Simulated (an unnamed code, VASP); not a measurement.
## TiO2: VASP beside the unnamed code

Wanted: the spread between two codes on one cell, functional and k mesh. The cell is taken from a series of runs on this material, whose earlier steps may have relaxed, scaled, displaced or heated it; both programs get it as it stands.

Method: plane waves, with VASP 6.6.1 beside it; LDA, in the unnamed code.

### 1. Set-up

The cell holds 3 atoms: 1 Ti and 2 O. Cell: a = 2.824 Å, b = 2.824 Å, c = 28.700 Å, α = 90.0°, β = 90.0°, γ = 120.0°. It derives from TiO2. Vacuum lies along c.

Structure file:

```
Ti O
1.0
     2.82400    0.00000    0.00000
    -1.41200    2.44566    0.00000
     0.00000    0.00000   28.70000
Ti O
1 2
Direct
  0.33333 0.66667 0.34843
  0.68083 0.34750 0.38712
  0.65250 0.31917 0.30975
```

### 2. VASP: single point, LDA, pair 1

With cell and atoms fixed, the geometry can't cause a difference; cores, projectors, grids and the points listed under the comparison can.

Lines of VASP's logs that name or quote its potential files are left out.

Input file INCAR:

```
SYSTEM = TiO2
PREC = Accurate
ENCUT = 520
EDIFF = 1E-06
NELM = 120
ISMEAR = 0
SIGMA = 0.02
LREAL = .FALSE.
ALGO = Normal
GGA = PW92
NBANDS = 18
LASPH = .TRUE.
LORBIT = 11
LWAVE = .FALSE.
LCHARG = .FALSE.
ISIF = 2
LDIPOL = .TRUE.
IDIPOL = 3
DIPOL = 0.5 0.5 0.348
LVHAR = .TRUE.
GGA_COMPAT = .FALSE.
EFERMI = MIDGAP
NELMDL = -8
KPAR = 2
```

Input file POSCAR:

```
TiO2
1.0
    2.8240035933      0.0000000000      0.0000000000
   -1.4120017967      2.4456588521      0.0000000000
    0.0000000000      0.0000000000     28.7000000000
Ti O
1 2
Direct
    0.3333333333      0.6666666667      0.3484320557
    0.6808309546      0.3474976213      0.3871158936
    0.6525023787      0.3191690454      0.3097482177
```

Input file KPOINTS:

```
Automatic mesh
0
Gamma
12 12 1
0 0 0
```

PAW data sets: Ti_sv and O (LDA family, release 64).

Command:

```console
mpirun -np 2 vasp_std
```

Numbers of over 12 decimals in the logs are rounded to 6 here.

Output:

```text
[banner, memory and clock lines left out]
running    2 mpi-ranks, on    1 nodes
 distrk:  each k-point on    1 cores,    2 groups
 distr:  one band on    1 cores,    1 groups

 POSCAR found type information on POSCAR TiO
 POSCAR found :  2 types and       3 ions
|                                                                             |
|               ----> ADVICE to this user running VASP <----                  |
|                                                                             |
|     You enforced a specific xc type in the INCAR file but a different       |
|     [... a line on the potential file left out ...]
|     I HOPE YOU KNOW WHAT YOU ARE DOING!                                     |
|                                                                             |

 LDA part: xc-table for (Slater(with rela. corr.)+PW92), standard interpolation
 POSCAR, INCAR and KPOINTS ok, starting setup
 FFT: planning ... GRIDC
 FFT: planning ... GRID_SOFT
 FFT: planning ... GRID
 WAVECAR not read
 entering main loop
       N       E                     dE             d eps       ncg     rms          rms(c)
DAV:   1     0.227144956178E+03    0.22714E+03   -0.11850E+04  1892   0.108E+03
DAV:   2    -0.136731725962E+01   -0.22851E+03   -0.22097E+03  2132   0.301E+02
DAV:   3    -0.339223538975E+02   -0.32555E+02   -0.32421E+02  2378   0.118E+02
DAV:   4    -0.351383257011E+02   -0.12160E+01   -0.12143E+01  2152   0.214E+01
DAV:   5    -0.351981752658E+02   -0.59850E-01   -0.59833E-01  2244   0.370E+00
DAV:   6    -0.351993998318E+02   -0.12246E-02   -0.12245E-02  2162   0.525E-01
DAV:   7    -0.351994274933E+02   -0.27661E-04   -0.27661E-04  2322   0.717E-02
DAV:   8    -0.351994277483E+02   -0.25503E-06   -0.25497E-06  2100   0.777E-03    0.220E+01
DAV:   9    -0.295576080900E+02    0.56418E+01   -0.60526E+01  1968   0.813E+01    0.169E+01
DAV:  10    -0.286985102386E+02    0.85910E+00   -0.42049E+01  1938   0.574E+01    0.101E+01
DAV:  11    -0.274639441373E+02    0.12346E+01   -0.54271E+00  1858   0.276E+01    0.191E+00
DAV:  12    -0.274624802711E+02    0.14639E-02   -0.31239E-01  1882   0.538E+00    0.114E+00
DAV:  13    -0.274877731070E+02   -0.25293E-01   -0.11095E-01  1962   0.344E+00    0.151E+00
DAV:  14    -0.274648322779E+02    0.22941E-01   -0.14112E-01  1690   0.392E+00    0.228E-01
[...]
DAV:  20    -0.274648530304E+02   -0.33248E-04   -0.22012E-05  1902   0.492E-02    0.547E-03
DAV:  21    -0.274648978756E+02   -0.44845E-04   -0.52824E-06  1822   0.183E-02    0.312E-03
DAV:  22    -0.274649158855E+02   -0.18010E-04   -0.60487E-07  1294   0.463E-03    0.157E-03
DAV:  23    -0.274649389150E+02   -0.23029E-04   -0.21617E-06  1518   0.691E-03    0.105E-03
DAV:  24    -0.274649407322E+02   -0.18172E-05   -0.80711E-08  1032   0.231E-03    0.940E-04
DAV:  25    -0.274649434707E+02   -0.27385E-05   -0.21927E-07  1190   0.474E-03    0.617E-04
DAV:  26    -0.274649454367E+02   -0.19660E-05   -0.69321E-08  1190   0.127E-03    0.601E-04
DAV:  27    -0.274649458873E+02   -0.45061E-06   -0.47692E-08  1026   0.241E-03
   1 F= -.27464946E+02 E0= -.27464946E+02  d E =0.000000E+00
```

OUTCAR, selected parts (step 2):

```text
ion  position               nearest neighbor table
   1  0.333  0.667  0.348-   2 1.94   3 1.94   2 1.97   3 1.97   2 2.00   3 2.00
   2  0.681  0.347  0.387-   1 1.94   1 1.97   1 2.00
   3  0.653  0.319  0.310-   1 1.94   1 1.97   1 2.00

  LATTYP: Found a hexagonal cell.
 ALAT       =     2.8240035933
 C/A-ratio  =    10.1628765870

 Subroutine GETGRP returns: Found  2 space group operations
 (whereof  1 operations were pure point group operations)

The static configuration has the point symmetry C_1 .
 The point group associated with its full space group is C_2 .

 Found     43 irreducible k-points:

   k-points           NKPTS =     43   k-points in BZ     NKDIM =     43   number of bands    NBANDS=     18

   dimension x,y,z NGX =    24 NGY =   24 NGZ =  216
   dimension x,y,z NGXF=    48 NGYF=   48 NGZF=  432

   ENCUT  =  520.0 eV  38.22 Ry    6.18 a.u.   5.25  5.25 53.36*2*pi/ulx,y,z

   NELECT =      24.0000    total number of electrons

 k-points in reciprocal lattice and weights: Automatic mesh
   0.00000000  0.00000000  0.00000000       0.007
   0.08333333 -0.00000000  0.00000000       0.028
  -0.08333333  0.08333333  0.00000000       0.014
   0.16666667  0.00000000  0.00000000       0.028
  -0.16666667  0.16666667  0.00000000       0.014
   0.25000000  0.00000000  0.00000000       0.028
  -0.25000000  0.25000000  0.00000000       0.014
   0.33333333  0.00000000  0.00000000       0.028
  -0.33333333  0.33333333  0.00000000       0.014
[...]
0.41666667  0.33333333  0.00000000       0.028
   0.33333333  0.33333333  0.00000000       0.014

 dipolmoment           0.000000      0.000000      0.000002 electrons x Angstroem

 average (electrostatic) potential at core
       1 -87.2990       2 -81.7850       3 -81.7850

 E-fermi :  -6.2525

 k-point     1 :       0.0000    0.0000    0.0000
  band No.  band energies     occupation
    ...
      8      -9.9005      2.00000
      9      -9.8984      2.00000
     10      -8.4707      2.00000
     11      -8.4703      2.00000
     12      -7.1562      2.00000
     13      -3.5849      0.00000
     14      -2.4973      0.00000
     15      -2.4911      0.00000
     16      -2.2057      0.00000
     17      -2.1988      0.00000
    ...

 k-point     2 :       0.0833   -0.0000    0.0000
  band No.  band energies     occupation
    ...
      8     -10.0592      2.00000
      9      -9.8039      2.00000
     10      -8.6699      2.00000
     11      -8.5846      2.00000
     12      -7.0462      2.00000
     13      -3.8234      0.00000
     14      -2.5190      0.00000
     15      -2.4216      0.00000
     16      -2.2015      0.00000
     17      -2.1169      0.00000
    ...

 k-point     3 :      -0.0833    0.0833    0.0000
  band No.  band energies     occupation
    ...
      8     -10.0586      2.00000
      9      -9.8053      2.00000
     10      -8.6677      2.00000
     11      -8.5862      2.00000
     12      -7.0453      2.00000
     13      -3.8242      0.00000
     14      -2.5450      0.00000
     15      -2.3656      0.00000
     16      -2.2364      0.00000
     17      -2.1129      0.00000
    ...

  Total        0.3043352      0.3050520      0.1016378      0.0006208      0.3826424      0.2209186
  in kB        2.4599127      2.4657069      0.8215288      0.0050179      3.0928627      1.7856641
  external PRESSURE =       1.9157161 kB  Pullay stress =       0.0000000 kB

  energy-cutoff  :      520.00
  volume of cell :      198.22
      direct lattice vectors                 reciprocal lattice vectors
     2.824003593  0.000000000  0.000000000     0.354107198  0.204443886  0.000000000
    -1.412001797  2.445658852  0.000000000     0.000000000  0.408887772  0.000000000
     0.000000000  0.000000000 28.700000000     0.000000000  0.000000000  0.034843206

 POSITION                                       TOTAL-FORCE (eV/Angst)
 -----------------------------------------------------------------------------------
     -0.00000      1.63044     10.00000         0.012224     -0.007058      0.000000
      1.43200      0.84986     11.11023         0.093506      0.176072      0.069454
      1.39200      0.78058      8.88977        -0.105730     -0.169015     -0.069454
 -----------------------------------------------------------------------------------
    total drift:                                0.000002      0.000000      0.000080

  FREE ENERGIE OF THE ION-ELECTRON SYSTEM (eV)
  ---------------------------------------------------
  free  energy   TOTEN  =       -27.4649458873 eV

  energy  without entropy=      -27.4649458873  energy(sigma->0) =      -27.46494589

 vacuum level on the upper side and lower side of the slab         2.059         2.059

 total charge
# of ion       s       p       d       tot
------------------------------------------
    1        2.229   6.300   1.941  10.470
    2        1.574   3.416   0.000   4.989
    3        1.574   3.416   0.000   4.989
--------------------------------------------------
tot          5.377  13.131   1.941  20.449

[... 3 further parts left out ...]
```

The run ends at a pressure of 0.19 GPa, with forces up to 0.21 eV/Å.

### 3. The unnamed code: single point, LDA, pair 1

The unnamed code runs on its default PAW (the set named soft_2) files.

The same cell, functional (in two slightly different forms), mesh and smearing now go to the unnamed code, which takes its cutoff from its data sets.

Input file input.yaml:

```yaml
crystal:
  lattice:
    - [2.8240035933, 0.0, 0.0]
    - [-1.4120017967, 2.4456588521, 0.0]
    - [0.0, 0.0, 28.7]
  atoms:
    - { symbol: Ti, position: [0.3333333333, 0.6666666667, 0.3484320557] }
    - { symbol: O, position: [0.6808309546, 0.3474976213, 0.3871158937] }
    - { symbol: O, position: [0.6525023787, 0.3191690454, 0.3097482178] }
  periodic: [true, true, false]
kpoints:
  mp_grid: { grid: [12, 12, 1] }
hamiltonian:
  xc: lda
scf:
  occupations: { method: gaussian, width: 0.02 }
output:
  forces: true
  stress: true
  eigenvalues: true
```

Command:

```console
dft run input.yaml --threads 8 --pin off --max-ram 14336MiB --backend cpu --events-out ev --progress --plain --runs-dir out
```

Output:

```text
Engine: dft, x86_64-unknown-linux-gnu
Pseudopotentials: kind: paw
Pseudopotential: Ti, paw, valence charge 12, recommended cutoff 420 eV (normal), Ti.paw
Pseudopotential: O, paw, valence charge 6, recommended cutoff 420 eV (normal), O.paw
Functional definition: SPW92
  exchange = slater_x
  correlation = pw_c
Crystal: 3 atoms, lattice volume = 198.218 Å³
Basis set: ecut = 420 eV, 3899 PW (Γ)
Bands: 16, of which v1, the nominal top of the filled ones, is band 12 counted from 1 (11 counted from 0)
Symmetry: 2 space group operations
Space group: C2 (ITA 5), of the structure as read, at distance tolerance 5.8e-5 Å
k-points: 43 of 144 (time reversal used)
Non-local potential: Ti, projectors of the file, l = 0: 3, l = 1: 2, l = 2: 3, l = 3: 1
Non-local potential: O, projectors of the file, l = 0: 2, l = 1: 2, l = 2: 1
PAW form: soft (Blöchl's): semilocal exchange-correlation on the pseudo side does not see the compensation charge
PAW frozen core: Ti, regenerated for the run's functional, and the local potential with it (the file was generated under x = pbe(κ = 0.804, μ = 0.219515), c = pbe(β = 0.066725))
PAW frozen core: O, regenerated for the run's functional, and the local potential with it (the file was generated under x = pbe(κ = 0.804, μ = 0.219515), c = pbe(β = 0.066725))
PAW one-centre angular grid: Ti, 590 points (default); XC on 64 Gauss nodes
PAW one-centre angular grid: O, 110 points (default); XC on 64 Gauss nodes
Initial density: superposition of atomic densities (neutral atoms: chi_scale 0, normalization atom), corrected by the library's trained network
Initial wavefunctions: pseudopotential atomic-orbital guess
Functional: x = slater, c = lda
SCF iter   1: F=—  HF=-3563.300943 eV  |F-HF|=—  |Δ(HF+E_count)|=         —  Δρ=9.26e-3  dr2=1.14e-1  ethr=1.77e-3  ⟨swp⟩=14.3  Hψ=6531  notcnv=0
preconditioner: auto → none  [insulator: Δε(μ)=1.142 eV  Ē_g=9.860 eV  σ=0.020 eV  W_gap=1.00  n_scr=16 (ndim 8)  ℏωp=10.5 eV  f_vac=0.820  D(μ)=0.00/eV (n_scr^D=0)  ε∞_Penn≈2.1]
SCF iter   2: F=—  HF=-3563.311080 eV  |F-HF|=—  |Δ(HF+E_count)|=   1.01e-2  Δρ=1.03e-2  dr2=2.38e-1  ethr=4.76e-4  ⟨swp⟩=3.5  Hψ=1978  notcnv=0
SCF iter   3: F=—  HF=-3563.273047 eV  |F-HF|=—  |Δ(HF+E_count)|=   3.80e-2  Δρ=2.74e-3  dr2=5.82e-3  ethr=4.76e-4  ⟨swp⟩=2.9  Hψ=1250  notcnv=0
SCF iter   4: F=—  HF=-3563.272332 eV  |F-HF|=—  |Δ(HF+E_count)|=   7.15e-4  Δρ=7.76e-4  dr2=4.50e-4  ethr=2.42e-5  ⟨swp⟩=3.5  Hψ=1680  notcnv=0
SCF iter   5: F=—  HF=-3563.272358 eV  |F-HF|=—  |Δ(HF+E_count)|=   2.60e-5  Δρ=1.71e-4  dr2=3.28e-5  ethr=1.87e-6  ⟨swp⟩=3.3  Hψ=1517  notcnv=0
SCF iter   6: F=—  HF=-3563.272444 eV  |F-HF|=—  |Δ(HF+E_count)|=   8.62e-5  Δρ=3.52e-5  dr2=1.25e-6  ethr=1.37e-7  ⟨swp⟩=3.3  Hψ=1401  notcnv=0
SCF iter   7: F=-3563.272447 eV  HF=-3563.272447 eV  |F-HF|=1.27e-9  |Δ(HF+E_count)|=   3.15e-6  Δρ=5.48e-6  dr2=6.36e-8  ethr=4.17e-10  ⟨swp⟩=8.8  Hψ=5136  notcnv=0
SCF 1 converged in 7 iterations: F = -3563.272447 eV  dr2 = 6.36e-8
  greatest PAW one-centre occupation: 0.999 electrons in one spin orbital (limit 2), on the Ti atom at site 0 (counted from 0), in its partial waves of l = 0
SCF converged after 7 iterations
Free energy (F): -3563.272447 eV
Harris-Foulkes:  -3563.272447 eV  (|F-HF|=1.27e-9)
Internal energy: -3563.272447 eV  (E = F + TS)
E sigma→0 (E₀):  -3563.272447 eV
Fermi energy:    -8.285006 eV
--- Per-component energies (eV) ---
  E_band       = -617.356675
  E_kinetic    = 622.454819
  E_local      = -47721.817151  (includes V_loc(G=0)·N_el)
  E_nonlocal   = 107.663773
  E_hartree    = 23462.810393
  E_xc         = -242.596212
  E_vxc        = -309.326953  (∫ρ·V_xc dr)
  E_paw        = -1291.034668  (= ΣΔE_a)
  E_vpaw       = -241.969413  (= ΣTr[D̂ρ^β])
  E_aug_tail   = 0.005098  (compensation charges beyond the density's cutoff)
  E_ewald      = 21498.721708
  E_core_change = 0.519793  (= ΣΔE_core)
  E_smearing   = -0.000000  (= −TS)
  E_closure    = -0.000000  (closes the sum)
  Σ components = -3563.272447   (vs F -3563.272447, Δ=0.00e0)
--- Forces (eV/Å), atoms counted from 1 ---
  atom   1  Ti     0.01068089    -0.00616662     0.00000000
  atom   2  O      0.09829537     0.18255983    -0.02735465
  atom   3  O     -0.10895377    -0.17640620     0.02735465
  max |Σ_I F_I| component: 2.25e-5 eV/Å
--- 2D stress c σ (N/m, compression-positive) ---
        0.136262      -0.000130       0.000000
       -0.000130       0.136112       0.000000
        0.000000       0.000000       0.000000
  P = ½ c Tr σ = 0.1362 N/m
--- Band table (eV; the first three rows and the last of 43) ---
  k-point 0: bands = [... 8 lower, -11.9270, -10.5016, -10.5013, -9.1944, -5.6075, -4.5105, -4.5042, -4.2196]
  k-point 1: bands = [... 8 lower, -11.8328, -10.7013, -10.6157, -9.0853, -5.8472, -4.5319, -4.4346, -4.2151]
  k-point 2: bands = [... 8 lower, -11.5736, -11.1226, -10.9016, -8.9549, -6.4120, -4.5654, -4.4075, -4.1031]
  k-point 42: bands = [... 8 lower, -12.1326, -11.8228, -10.4436, -9.0910, -7.1630, -4.7355, -4.6577, -3.5015]
```

It took 1.3 s on 8 threads of Intel Xeon 6975P-C (Granite Rapids), shared host.

In the SCF lines HF is the Harris–Foulkes energy and dr2 the Hartree energy of the density residual, in eV; the loop may stop once dr2 is under the threshold and the program's other checks hold. Hψ counts applications of the Hamiltonian.

### 4. Comparison

Known differences besides the potentials themselves: the unnamed code cuts the interaction across the vacuum, VASP repeats the sheet with a dipole correction (LDIPOL); the cutoff is 420 eV in the unnamed code and 520 eV in VASP; VASP's log shows a relativistic correction to its local exchange, the unnamed code's none. Total energies have different zeros and are not compared.

Both answers:

| quantity | unnamed code | VASP | difference |
| --- | --- | --- | --- |
| gap on the k mesh (eV) | 1.222 | 1.195 | +0.027 |

Forces (eV/Å; atoms numbered as in POSCAR):

| atom | unnamed code x, y, z | VASP x, y, z |
| --- | --- | --- |
| Ti1 | 0.011, -0.006, 0.000 | 0.012, -0.007, 0.000 |
| O2 | 0.098, 0.183, -0.027 | 0.094, 0.176, 0.069 |
| O3 | -0.109, -0.176, 0.027 | -0.106, -0.169, -0.069 |

The forces differ by 46 meV/Å r.m.s., which is 46.0 % of the r.m.s. force of 0.100 eV/Å (both taken over all components). A gap on the mesh is an upper bound, since the band edges may lie between its points. Where the cell holds vacuum, a pressure given here is an average over it and none of the material.

### 5. VASP: single point, LDA, pair 2

A single point takes one fixed geometry, so differences don't come from the geometry; what else differs is listed under the comparison.

INCAR is that of step 2.

Input file POSCAR:

```
TiO2
1.0
    2.8240035933      0.0000000000      0.0000000000
   -1.4120017967      2.4456588521      0.0000000000
    0.0000000000      0.0000000000     28.7000000000
Ti O
1 2
Direct
    0.3333333333      0.6666666667      0.3484320557
    0.6949952425      0.3616619092      0.3871158936
    0.6383380908      0.3050047575      0.3097482177
```

KPOINTS is that of step 2.

Command:

```console
mpirun -np 2 vasp_std
```

Output:

```text
[banner, memory and clock lines left out]
running    2 mpi-ranks, on    1 nodes
[...]
[... a notice as in an earlier step ...]

 LDA part: xc-table for (Slater(with rela. corr.)+PW92), standard interpolation
 POSCAR, INCAR and KPOINTS ok, starting setup
[...]
entering main loop
       N       E                     dE             d eps       ncg     rms          rms(c)
DAV:   1     0.227185352413E+03    0.22719E+03   -0.11851E+04  1892   0.108E+03
DAV:   2    -0.142363016750E+01   -0.22861E+03   -0.22109E+03  2132   0.301E+02
DAV:   3    -0.338731187654E+02   -0.32449E+02   -0.32319E+02  2362   0.118E+02
DAV:   4    -0.351115481103E+02   -0.12384E+01   -0.12367E+01  2146   0.216E+01
[...]
DAV:  25    -0.274863402616E+02   -0.28425E-05   -0.22179E-07  1204   0.448E-03    0.881E-04
DAV:  26    -0.274863419268E+02   -0.16652E-05   -0.69027E-08  1078   0.221E-03    0.213E-04
DAV:  27    -0.274863426331E+02   -0.70631E-06   -0.44222E-08  1052   0.172E-03
   1 F= -.27486343E+02 E0= -.27486343E+02  d E =0.000000E+00
```

From OUTCAR (step 5):

```text
  Total        0.4742705      0.4788466     -0.0423096      0.0039630      0.6128253      0.3538146
  in kB        3.8334840      3.8704722     -0.3419849      0.0320327      4.9534097      2.8598507
  external PRESSURE =       2.4539904 kB  Pullay stress =       0.0000000 kB

 POSITION                                       TOTAL-FORCE (eV/Angst)
 -----------------------------------------------------------------------------------
     -0.00000      1.63044     10.00000         0.058297     -0.033658      0.000000
      1.45200      0.88450     11.11023         0.130046      0.292562      0.003777
      1.37200      0.74594      8.88977        -0.188343     -0.258904     -0.003777
 -----------------------------------------------------------------------------------
    total drift:                               -0.000017      0.000008      0.000075

  FREE ENERGIE OF THE ION-ELECTRON SYSTEM (eV)
  ---------------------------------------------------
  free  energy   TOTEN  =       -27.4863426331 eV

  energy  without entropy=      -27.4863426331  energy(sigma->0) =      -27.48634263

[... 2 parts as in an earlier step ...]

[... 1 further part left out ...]
[key lines of the parts left out:]
E-fermi :  -6.2078
```

The run ends at a pressure of 0.25 GPa, with forces up to 0.32 eV/Å.

[end of part 1 of 2]

[Lines on the potential files, build, host, timing and source positions are cut from VASP's logs without a mark.]

[Logs are printed without paths, hosts, clocks, repeated set-up lines and the standing remarks that a program may print on its own settings, such as how far it seeks lower states.]

[Hosts, paths, dates, database ids (printed as entryN), source tags and the programs' standing remarks are cut or masked in the printed files.]

[VASP runs that did not converge can be left out without a line of their own.]
